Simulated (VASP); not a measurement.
Input of a VASP 6.6.1 run:

Contents of POSCAR:

```
CsLaS2
1.0
    4.3073890000      0.0000000000      0.0000000000
   -2.1536950000      3.7303130000      0.0000000000
   -2.1536950000      1.2434380000      7.6635940000
La S Cs
1 2 1
Direct
    0.5000000000      0.5000000000      0.5000000000
    0.2337000000      0.7663000000      0.7011000000
    0.7663000000      0.2337000000      0.2989000000
    0.0000000000      0.0000000000      0.0000000000
```

File INCAR.step1:

```
PREC     = Accurate       # precision mode
ENCUT    = 520            # plane-wave cutoff, eV
ISMEAR   = 0              # smearing method
SIGMA    = 0.1305         # smearing width, eV
LREAL    = False          # projectors in reciprocal space
LASPH    = True           # aspherical terms in the spheres
NELM     = 100            # most SCF steps
NBANDS   = 24             # bands
GGA      = PE             # functional
ALGO     = Normal         # electronic algorithm
EDIFF    = 1E-4           # SCF threshold, eV
LWAVE    = True           # write WAVECAR
LCHARG   = False          # write CHGCAR
```

File INCAR.step2:

```
PREC     = Accurate       # precision mode
ENCUT    = 520            # plane-wave cutoff, eV
EDIFF    = 1E-6           # SCF threshold, eV
ISMEAR   = 0              # smearing method
SIGMA    = 0.1305         # smearing width, eV
LREAL    = False          # projectors in reciprocal space
LASPH    = True           # aspherical terms in the spheres
NELM     = 100            # most SCF steps
ALGO     = Normal         # electronic algorithm
ISIF     = 2              # what is computed and relaxed
LWAVE    = False          # write WAVECAR
LCHARG   = False          # write CHGCAR
METAGGA  = R2SCAN         # meta-GGA
LMIXTAU  = True         
NBANDS   = 24             # bands
ISTART   = 1
```

Contents of KPOINTS:

```
regular mesh
0
Gamma
  5 5 5
```

Potentials or basis: VASP PAW PBE potentials, release 64 (La, S, Cs_sv).

Run with:

```sh
$ cat potpaw_PBE.64/La/POTCAR potpaw_PBE.64/S/POTCAR potpaw_PBE.64/Cs_sv/POTCAR > POTCAR
$ cp INCAR.step1 INCAR
$ mpirun -np 1 vasp_std > vasp.out
$ cp INCAR.step2 INCAR
$ mpirun -np 1 vasp_std > vasp.out
```

**Question.** Estimate the band gap on the k mesh.

**Answer.** 2.79 eV (least direct gap 2.87 eV).

**Question.** Predict the pressure.

**Answer.** 2.3 GPa.

Forces on the atoms (eV/Å):
```
La   0.000  0.000  0.000
S    0.000  0.000 -0.561
S    0.000  0.000  0.561
Cs   0.000  0.000  0.000
```

Caveat: the PAW data sets were made with another functional, which shifts forces and pressure a little; spin-orbit coupling is left out, which moves the levels of the heavy elements. A k mesh can miss the band edges.

The r2SCAN single point behind this (4 atoms in its input) took 2.7 min (wall time) on one MPI rank of Intel Xeon Platinum 8488C (Sapphire Rapids). The host was shared with other jobs, which can slow a run.
